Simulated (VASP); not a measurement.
# BeB2 (P6/mmm) in VASP: further runs

Runs on BeB2. Level: PBEsol. Tasks: single point.

Program: VASP 6.6.1. These are calculated values, not measurements. Logs are shortened: lines on timing, memory, paths and dates and some standing lists are left out, and cuts for length are marked.

### Step 1. The cell of the first run

It takes space group P6/mmm (No. 191, hexagonal). The conventional cell has a = 2.902 Å, b = 2.902 Å, c = 2.834 Å, α = 90.00°, β = 90.00°, γ = 120.00°. Be (site symmetry 6/mmm) has 12 B at 2.19 Å and 2 Be at 2.83 Å within 2.9 Å. Within 2.2 Å of B (site symmetry -6m2) lie 3 B at 1.68 Å and 6 Be at 2.19 Å.

### Step 2. Single point, PBEsol

INCAR reads:

```
SYSTEM = BeB2
PREC     = Accurate       ! precision mode
ENCUT    = 520            ! plane-wave cutoff, eV
EDIFF    = 1E-7           ! SCF threshold, eV
ISMEAR   = -1             ! smearing method
SIGMA    = 0.1            ! smearing width, eV
LREAL    = .False.        ! projectors in reciprocal space
LASPH    = .True.         ! aspherical terms in the spheres
NELM     = 80             ! most SCF steps
ALGO     = Normal         ! electronic algorithm
ISIF     = 2              ! what is computed and relaxed
LWAVE    = .False.        ! write WAVECAR
LCHARG   = .True.         ! write CHGCAR
GGA      = PS             ! functional
LELF     = .True.         ! ELF
LVHAR    = .True.       
NBANDS   = 11             ! bands
```

KPOINTS reads:

```
regular mesh
0
Gamma
  17 17 15
  0 0 0
```

POSCAR reads:

```
BeB2
1.0
    2.9020710949      0.0000000000      0.0000000000
   -1.4510355475      2.5132672918      0.0000000000
    0.0000000000      0.0000000000      2.8337946298
Be B
1 2
Direct
    0.0000000000      0.0000000000      0.0000000000
    0.3333333333      0.6666666667      0.5000000000
    0.6666666667      0.3333333333      0.5000000000
```

Potentials or basis: VASP PAW PBE potentials, release 64 (Be, B).

Command:

```console
$ cat potpaw_PBE.64/Be/POTCAR potpaw_PBE.64/B/POTCAR > POTCAR
$ mpirun -np 1 vasp_std > vasp.out
```

OUTCAR:

```text
SYSTEM = BeB2
   PREC = Accurate
   ENCUT = 520
   EDIFF = 1E-7
   ISMEAR = -1
   LREAL = .False.
   LASPH = .True.
   NELM = 80
   ISIF = 2
   GGA = PS

 ion  position               nearest neighbor table
   1  0.000  0.000  0.000-   2 2.19   3 2.19   2 2.19   3 2.19   3 2.19   3 2.19   2 2.19   2 2.19
                             3 2.19   3 2.19   2 2.19   2 2.19
   2  0.333  0.667  0.500-   3 1.68   3 1.68   3 1.68   1 2.19   1 2.19   1 2.19   1 2.19   1 2.19
                             1 2.19
   3  0.667  0.333  0.500-   2 1.68   2 1.68   2 1.68   1 2.19   1 2.19   1 2.19   1 2.19   1 2.19
                             1 2.19

  LATTYP: Found a hexagonal cell.
 ALAT       =     2.9020710949
 C/A-ratio  =     0.9764731935

  Lattice vectors:

 A1 = (   2.9020710949,   0.0000000000,   0.0000000000)
 A2 = (  -1.4510355475,   2.5132672918,   0.0000000000)
 A3 = (   0.0000000000,   0.0000000000,   2.8337946298)

Analysis of symmetry for initial positions (statically):
=====================================================================
 Subroutine PRICEL returns:
 Original cell was already a primitive cell.

 Routine SETGRP: Setting up the symmetry group for a
 hexagonal supercell.

 Subroutine GETGRP returns: Found 24 space group operations
 (whereof 24 operations were pure point group operations)
 out of a pool of 24 trial point group operations.

The static configuration has the point symmetry D_6h.

Analysis of symmetry for dynamics (positions and initial velocities):
=====================================================================
 Subroutine PRICEL returns:
 Original cell was already a primitive cell.

 Routine SETGRP: Setting up the symmetry group for a
 hexagonal supercell.

 Subroutine GETGRP returns: Found 24 space group operations
 (whereof 24 operations were pure point group operations)
 out of a pool of 24 trial point group operations.

The dynamic configuration has the point symmetry D_6h.

 Subroutine INISYM returns: Found 24 space group operations
 (whereof 24 operations are pure point group operations),
 and found     1 'primitive' translations

----------------------------------------------------------------------------------------

                                     Primitive cell

  volume of cell :      20.6688

  direct lattice vectors                    reciprocal lattice vectors
     2.902071095  0.000000000  0.000000000     0.344581496  0.198944220  0.000000000
    -1.451035548  2.513267292  0.000000000     0.000000000  0.397888439  0.000000000
     0.000000000  0.000000000  2.833794630     0.000000000  0.000000000  0.352883723

  length of vectors
[... 92 lines left out ...]
   POTIM  = 0.5000    time-step for ionic-motion
   TEBEG  =    0.0;   TEEND  =   0.0 temperature during run
   PSTRESS=    0.0 pullay stress
   NELECT =       8.0000    total number of electrons
   NUPDOWN=      -1.0000    fix difference up-down
   EMIN   =  10.00;   EMAX   =-10.00  energy-range for DOS
   EFERMI =   0.00;   METHOD = LEGACY
   ISMEAR =    -1;   SIGMA  =   0.10  broadening in eV -4-tet -1-fermi 0-gaus
   EFERMI_NEDOS =   21; number of points for ismear=-14 and -15
   IALGO  =     38    algorithm
   IMIX   =      4    mixing-type and parameters
     AMIX     =   0.40;   BMIX     =  1.00
     AMIX_MAG =   1.60;   BMIX_MAG =  1.00
  volume/ion in A,a.u.               =       6.89        46.49
  Fermi-wavevector in a.u.,A,eV,Ry     =   1.193071  2.254578 19.366798  1.423420
  Thomas-Fermi vector in A             =   2.329095
   LORBIT       =      0    0 simple, 1 ext, 2 COOP (PROOUT), +10 PAW based schemes
   GGA     = PS    functional components
   LHFCALC =     F    Hartree Fock is set to
   AEXX    =    0.0000 exact exchange contribution
   IVDW    =     0    specifies the selected vdW correction
   LEPSILON=     F    determine dielectric tensor
   LRPA    =     F    only Hartree local field effects (RPA)
 non-spin polarized calculation
  energy-cutoff  :      520.00
  volume of cell :       20.67
 maximum number of plane-waves:       580
 NGX is ok and might be reduce to    24
   NGX = 11   NGY = 11   NGZ = 11

 number of electron       8.0000000 magnetization

 Free energy of the ion-electron system (eV)
  ---------------------------------------------------
  ext. energy  EPLUGINS =         0.00000000
  ---------------------------------------------------
  free energy    TOTEN  =       -17.75101685 eV

  energy without entropy =      -17.73529658  energy(sigma->0) =      -17.74315671

 E-fermi :   7.2768     XC(G=0): -11.7408

 val. band max:        7.2623156051   @ k =   0.0000   0.0000   0.1333
 cond. band min:       7.3104519882   @ k =   0.2353   0.1765   0.0667
 fundamental gap:      0.0481363831
 Fermi energy:         7.2768487330

 k-point     1 :       0.0000    0.0000    0.0000
  band No.  band energies     occupation
      1      -7.4667      2.00000
      2       5.0125      2.00000
      3       7.1305      1.62402
      4       7.1305      1.62402
      5      10.9361      0.00000
      6      10.9361      0.00000
      7      12.9624      0.00000
      8      16.9907      0.00000
      9      20.0355      0.00000
     10      20.2727      0.00000
     11      22.9697      0.00000
[... 309 lines left out ...]
 k-point    24 :       0.1765    0.1765    0.0000
  band No.  band energies     occupation
      1      -5.7929      2.00000
      2       1.9969      2.00000
      3       2.6194      2.00000
      4       7.0588      1.79693
      5      12.9798      0.00000
      6      15.0146      0.00000
      7      15.0705      0.00000
      8      15.9065      0.00000
      9      17.9539      0.00000
     10      18.2403      0.00000
     11      21.4281      0.00000

 [... further k-points ...]
[... 5 lines left out ...]
  --------------------------------------------------------------------------------------
  -------------------------------------------------------------------------------------
  Total        0.7463460      0.7463460      0.3555998     -0.0000000     -0.0000000     -0.0000000
  in kB       57.8543079     57.8543079     27.5649356     -0.0000000     -0.0000000     -0.0000000
  external PRESSURE =      47.7578504 kB  Pullay stress =       0.0000000 kB

 VOLUME and BASIS-vectors are now :
 -----------------------------------------------------------------------------
  energy-cutoff  :      520.00
  volume of cell :       20.67
      direct lattice vectors                 reciprocal lattice vectors
     2.902071095  0.000000000  0.000000000     0.344581496  0.198944220  0.000000000
    -1.451035548  2.513267292  0.000000000     0.000000000  0.397888439  0.000000000
     0.000000000  0.000000000  2.833794630     0.000000000  0.000000000  0.352883723

 POSITION                                       TOTAL-FORCE (eV/Angst)
 -----------------------------------------------------------------------------------
      0.00000      0.00000      0.00000         0.000000      0.000000      0.000000
     -0.00000      1.67551      1.41690        -0.000000      0.000000      0.000000
      1.45104      0.83776      1.41690         0.000000     -0.000000      0.000000
 -----------------------------------------------------------------------------------
    total drift:                                0.000000     -0.000000      0.000000

  FREE ENERGIE OF THE ION-ELECTRON SYSTEM (eV)
  ---------------------------------------------------
  free  energy   TOTEN  =       -17.7510168485 eV

  energy  without entropy=      -17.7352965791  energy(sigma->0) =      -17.74315671
```

stdout:

```text
POSCAR found type information on POSCAR BeB
 POSCAR found :  2 types and       3 ions
 scaLAPACK will be used
 -----------------------------------------------------------------------------
|                                                                             |
|                                                                             |
|     You enforced a specific xc type in the INCAR file but a different       |
|     I HOPE YOU KNOW WHAT YOU ARE DOING!                                     |
|                                                                             |
 -----------------------------------------------------------------------------

 LDA part: xc-table for (Slater+PW92), standard interpolation
 POSCAR, INCAR and KPOINTS ok, starting setup
 FFT: planning ... GRIDC
 FFT: planning ... GRID_SOFT
 FFT: planning ... GRID
 WAVECAR not read
 entering main loop
```

Run time: 26 s. Hardware: 1 thread of Intel Xeon Platinum 8488C (Sapphire Rapids), shared host; peak memory 0.17 GiB.

What came out:

| Property | Result |
| --- | --- |
| Free energy | -17.7510 eV |
| Pressure | 4.8 GPa |
| Band gap on the k mesh | zero (band 4 reaches 11.13 eV, above the bottom of band 5 at 3.86 eV) |

Levels at points of the mesh, in eV from the Fermi level:
```tsv
k point	band 1	band 2	band 3	band 4	band 5	band 6	band 7	band 8
(0.00, 0.00, 0.00)	-14.74	-2.26	-0.15	-0.15	3.66	3.66	5.69	9.71
```

Caveat: the PAW data sets were made with another functional, which shifts forces and pressure a little.

### Step 3. Single point, PBEsol

This run uses another cell than the first one, of 7.03 Å³/atom, 1.020 times its volume.

INCAR reads:

```
PREC = Accurate
ENCUT = 520
EDIFF = 1E-6
ISMEAR = -1
SIGMA = 0.1
LREAL = F
LASPH = T
NELM = 80
ALGO = Normal
ISIF = 2
LWAVE = F
LCHARG = F
GGA = PS
NBANDS = 11
```

KPOINTS reads:

```
Automatic mesh
0
Gamma
  17 17 15
```

POSCAR reads:

```
BeB2
1.0
    2.9216802782      0.0000000000      0.0000000000
   -1.4608401391      2.5302493427      0.0000000000
    0.0000000000      0.0000000000      2.8529424716
Be B
1 2
Direct
    0.0000000000      0.0000000000      0.0000000000
    0.3333333333      0.6666666667      0.5000000000
    0.6666666667      0.3333333333      0.5000000000
```

Potentials or basis: VASP PAW PBE potentials, release 64 (Be, B).

Command:

```console
$ cat potpaw_PBE.64/Be/POTCAR potpaw_PBE.64/B/POTCAR > POTCAR
$ mpirun -np 1 vasp_std > vasp.out
```

OUTCAR:

```text
PREC = Accurate
   ENCUT = 520
   EDIFF = 1E-6
   ISMEAR = -1
   LREAL = F
   LASPH = T
   NELM = 80
   ISIF = 2
   GGA = PS

 ion  position               nearest neighbor table
   1  0.000  0.000  0.000-   2 2.21   3 2.21   2 2.21   3 2.21   3 2.21   3 2.21   2 2.21   2 2.21
                             3 2.21   3 2.21   2 2.21   2 2.21
   2  0.333  0.667  0.500-   3 1.69   3 1.69   3 1.69   1 2.21   1 2.21   1 2.21   1 2.21   1 2.21
                             1 2.21
   3  0.667  0.333  0.500-   2 1.69   2 1.69   2 1.69   1 2.21   1 2.21   1 2.21   1 2.21   1 2.21
                             1 2.21

  LATTYP: Found a hexagonal cell.
 ALAT       =     2.9216802782
 C/A-ratio  =     0.9764731935

  Lattice vectors:

 A1 = (   2.9216802782,   0.0000000000,   0.0000000000)
 A2 = (  -1.4608401391,   2.5302493427,   0.0000000000)
 A3 = (   0.0000000000,   0.0000000000,   2.8529424716)

Analysis of symmetry for initial positions (statically):
=====================================================================
 Subroutine PRICEL returns:
 Original cell was already a primitive cell.

 Routine SETGRP: Setting up the symmetry group for a
 hexagonal supercell.

[... 174 lines left out ...]

 k-point     1 :       0.0000    0.0000    0.0000
  band No.  band energies     occupation
      1      -7.4924      2.00000
      2       4.8727      2.00000
      3       6.9471      1.63641
      4       6.9471      1.63641
      5      10.7184      0.00000
      6      10.7184      0.00000
      7      12.6864      0.00000
      8      16.5757      0.00000
      9      19.6331      0.00000
     10      19.8397      0.00000
     11      22.5355      0.00000
[... 309 lines left out ...]
 k-point    24 :       0.1765    0.1765    0.0000
  band No.  band energies     occupation
      1      -5.8350      2.00000
      2       1.8692      2.00000
      3       2.5058      2.00000
      4       6.8890      1.77882
      5      12.7385      0.00000
      6      14.6318      0.00000
      7      14.7521      0.00000
      8      15.5916      0.00000
      9      17.6207      0.00000
     10      17.9055      0.00000
     11      21.0386      0.00000

 [... further k-points ...]
[... 5 lines left out ...]
  --------------------------------------------------------------------------------------
  -------------------------------------------------------------------------------------
  Total        0.0644442      0.0644442      0.0330286     -0.0000000      0.0000000      0.0000000
  in kB        4.8955964      4.8955964      2.5090673     -0.0000000      0.0000000      0.0000000
  external PRESSURE =       4.1000867 kB  Pullay stress =       0.0000000 kB

 VOLUME and BASIS-vectors are now :
 -----------------------------------------------------------------------------
  energy-cutoff  :      520.00
  volume of cell :       21.09
      direct lattice vectors                 reciprocal lattice vectors
     2.921680278  0.000000000  0.000000000     0.342268799  0.197608983  0.000000000
    -1.460840139  2.530249343  0.000000000     0.000000000  0.395217967  0.000000000
     0.000000000  0.000000000  2.852942472     0.000000000  0.000000000  0.350515305

 POSITION                                       TOTAL-FORCE (eV/Angst)
 -----------------------------------------------------------------------------------
      0.00000      0.00000      0.00000         0.000000      0.000000      0.000000
     -0.00000      1.68683      1.42647        -0.000000      0.000000      0.000000
      1.46084      0.84342      1.42647         0.000000      0.000000      0.000000
 -----------------------------------------------------------------------------------
    total drift:                                0.000000     -0.000000      0.000000

  FREE ENERGIE OF THE ION-ELECTRON SYSTEM (eV)
  ---------------------------------------------------
  free  energy   TOTEN  =       -17.7579862661 eV

  energy  without entropy=      -17.7421083566  energy(sigma->0) =      -17.75004731
```

Run time: 22 s. Hardware: 1 thread of Intel Xeon Platinum 8488C (Sapphire Rapids), shared host; peak memory 0.17 GiB.

What came out:

```yaml
Free_energy: -17.7580 eV
Pressure: 0.4 GPa
Band_gap_on_the_k_mesh: zero (band 4 reaches 10.90 eV, above the bottom of band 5 at 3.75 eV)
```

Levels at points of the mesh, in eV from the Fermi level:
| k point | band 1 | band 2 | band 3 | band 4 | band 5 | band 6 | band 7 | band 8 |
| --- | --- | --- | --- | --- | --- | --- | --- | --- |
| (0.00, 0.00, 0.00) | -14.59 | -2.22 | -0.15 | -0.15 | 3.62 | 3.62 | 5.59 | 9.48 |

Caveat: the PAW data sets were made with another functional, which shifts forces and pressure a little.

### Step 4. Single point, PBEsol

This run uses another cell than the first one, of 7.03 Å³/atom, 1.020 times its volume.

INCAR reads:

```
SYSTEM = BeB2
PREC = Accurate ; ENCUT = 520
EDIFF = 1E-6 ; ISMEAR = -1
SIGMA = 0.1 ; LREAL = .FALSE.
LASPH = .TRUE. ; NELM = 80
ALGO = Normal ; ISIF = 2
LWAVE = .FALSE. ; LCHARG = .FALSE.
GGA = PS ; NBANDS = 11
```

KPOINTS reads:

```
regular mesh
0
G
  17 17 15
  0 0 0
```

POSCAR is that of step 3.

Command:

```console
$ cat potpaw_PBE.64/Be/POTCAR potpaw_PBE.64/B/POTCAR > POTCAR
$ mpirun -np 1 vasp_std > vasp.out
```

Run time: 23 s. Hardware: 1 thread of Intel Xeon Platinum 8488C (Sapphire Rapids), shared host; peak memory 0.18 GiB.

The run converged. Its results:

* Free energy: -17.7580 eV
* Pressure: 0.4 GPa
* Band gap on the k mesh: zero (band 4 reaches 10.90 eV, above the bottom of band 5 at 3.75 eV)

Stress tensor (GPa, compression positive):
```
0.49 0.00 0.00
0.00 0.49 0.00
0.00 0.00 0.25
```

Levels at points of the mesh, in eV from the Fermi level:
```csv
k point,band 1,band 2,band 3,band 4,band 5,band 6,band 7,band 8,band 9
"(0.00, 0.00, 0.00)",-14.59,-2.22,-0.15,-0.15,3.62,3.62,5.59,9.48,12.54
```

Caveat: the PAW data sets were made with another functional, which shifts forces and pressure a little.
